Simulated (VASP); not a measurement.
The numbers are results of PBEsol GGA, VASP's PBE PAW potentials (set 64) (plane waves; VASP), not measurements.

VASP input:

### INCAR
```
SYSTEM = Sn
PREC = Accurate
ENCUT = 400
EDIFF = 1E-6
NELM = 100
ALGO = Normal
LREAL = .FALSE.
LASPH = .TRUE.
ISMEAR = 1
SIGMA = 0.1
GGA = PS
LMAXMIX = 4
LWAVE = .FALSE.
LCHARG = .FALSE.
IBRION = 2
ISIF = 3
NSW = 60
EDIFFG = -0.01
```

KPOINTS:
```
Automatic mesh
0
G
9 9 9
0 0 0
```

File POSCAR:
```
Sn
1.0
  0.0000000000   3.2689568385   3.2689568385
  3.2689568385   0.0000000000   3.2689568385
  3.2689568385   3.2689568385   0.0000000000
Sn
2
Direct
  0.0000000000   0.0000000000   0.0000000000
  0.2500000000   0.2500000000   0.2500000000
```

POTCAR, in this order: Sn_d (PBE.64 set). Program: vasp_std.

What VASP printed:

File OSZICAR:
```
       N       E                     dE             d eps       ncg     rms          rms(c)
DAV:   1     0.188075204072E+03    0.18808E+03   -0.13231E+04  1264   0.190E+03
DAV:   2     0.910394047352E+01   -0.17897E+03   -0.17722E+03  1264   0.394E+02
DAV:   3    -0.800427317387E+01   -0.17108E+02   -0.17029E+02  1386   0.136E+02
DAV:   4    -0.853842615690E+01   -0.53415E+00   -0.53302E+00  1410   0.266E+01
DAV:   5    -0.855971731529E+01   -0.21291E-01   -0.21290E-01  1730   0.483E+00    0.320E+00
DAV:   6    -0.849211705714E+01    0.67600E-01   -0.44448E-02  1582   0.314E+00    0.181E+00
DAV:   7    -0.845889858242E+01    0.33218E-01   -0.59956E-02  1402   0.291E+00    0.170E-01
DAV:   8    -0.845981357459E+01   -0.91499E-03   -0.67462E-03  1328   0.111E+00    0.647E-02
DAV:   9    -0.846010580526E+01   -0.29223E-03   -0.39821E-04  1606   0.138E-01    0.157E-02
DAV:  10    -0.846010850212E+01   -0.26969E-05   -0.20363E-05  1600   0.529E-02    0.581E-03
DAV:  11    -0.846011043854E+01   -0.19364E-05   -0.34215E-06  1022   0.120E-02    0.172E-03
DAV:  12    -0.846011054398E+01   -0.10544E-06   -0.14180E-07   712   0.558E-03
   1 F= -.84601105E+01 E0= -.84600257E+01  d E =-.846011E+01
```

### OUTCAR
```
------------------------ aborting loop because EDIFF is reached ----------------------------------------
  FORCE on cell =-STRESS in cart. coord.  units (eV):
  Direction    XX          YY          ZZ          XY          YZ          ZX
  --------------------------------------------------------------------------------------
  Total       -0.0164321     -0.0164321     -0.0164321      0.0000000     -0.0000000     -0.0000000
  in kB       -0.3768313     -0.3768313     -0.3768313      0.0000000     -0.0000000     -0.0000000
  external PRESSURE =      -0.3768313 kB  Pullay stress =       0.0000000 kB
  volume of cell :       69.86
      direct lattice vectors                 reciprocal lattice vectors
     0.000000000  3.268956838  3.268956838    -0.152953993  0.152953993  0.152953993
     3.268956838  0.000000000  3.268956838     0.152953993 -0.152953993  0.152953993
     3.268956838  3.268956838  0.000000000     0.152953993  0.152953993 -0.152953993
 POSITION                                       TOTAL-FORCE (eV/Angst)
 -----------------------------------------------------------------------------------
      0.00000      0.00000      0.00000         0.000000      0.000000      0.000000
      1.63448      1.63448      1.63448        -0.000000     -0.000000     -0.000000
 -----------------------------------------------------------------------------------
    total drift:                                0.000000      0.000000      0.000000
  FREE ENERGIE OF THE ION-ELECTRON SYSTEM (eV)
  ---------------------------------------------------
  free  energy   TOTEN  =        -8.4601105440 eV

  energy  without entropy=       -8.4598560944  energy(sigma->0) =       -8.46002573

 reached required accuracy - stopping structural energy minimisation
```
(Selected blocks of OUTCAR.)

**OUTCAR**
```
 val. band max:        5.1172124128   @ k =   0.1111   0.0000   0.0000

 cond. band min:       5.1719360231   @ k =   0.4444   0.0000   0.0000


 Fermi energy:         5.1710607567

 k-point     1 :       0.0000    0.0000    0.0000
  band No.  band energies     occupation
      1     -16.2989      2.00000
      2     -16.2989      2.00000
      3     -16.2989      2.00000
      4     -16.2415      2.00000
      5     -16.2415      2.00000
      6     -15.9477      2.00000
      7     -15.9477      2.00000
      8     -15.9477      2.00000
      9     -15.9408      2.00000
     10     -15.9408      2.00000
     11      -5.2264      2.00000
     12       4.4112      2.00000
     13       5.3437     -0.03480
     14       5.3437     -0.03479
     15       5.3437     -0.03479
     16       7.4038      0.00000
     17       7.4038      0.00000
     18       7.4038      0.00000

 k-point     2 :       0.1111    0.0000    0.0000
  band No.  band energies     occupation
      1     -16.3074      2.00000
      2     -16.3074      2.00000
      3     -16.2961      2.00000
      4     -16.2298      2.00000
      5     -16.2298      2.00000
      6     -15.9668      2.00000
      7     -15.9668      2.00000
      8     -15.9513      2.00000
      9     -15.9238      2.00000
     10     -15.9238      2.00000
     11      -5.1095      2.00000
     12       3.2204      2.00000
     13       5.1172      1.78100
     14       5.1172      1.78100
     15       5.7568     -0.00000
     16       7.6961      0.00000
     17       7.6961      0.00000
     18       7.8984      0.00000

 k-point     3 :       0.2222    0.0000    0.0000
  band No.  band energies     occupation
      1     -16.3204      2.00000
      2     -16.3204      2.00000
      3     -16.2886      2.00000
      4     -16.2089      2.00000
      5     -16.2089      2.00000
      6     -15.9865      2.00000
      7     -15.9865      2.00000
      8     -15.9606      2.00000
      9     -15.9088      2.00000
...
```

The printed "val. band max" and "cond. band min" don't enclose a gap: bands 13 and 14 lie above the Fermi energy at Γ and below it at the next k-point, so this run is metallic.

Unless said otherwise, spin-orbit coupling is left out, though it shifts the bands of the heavy elements here.

The compound is Sn in the diamond structure, grey tin, stable below 13 °C. It was relaxed first. The start is the result of an earlier pass.
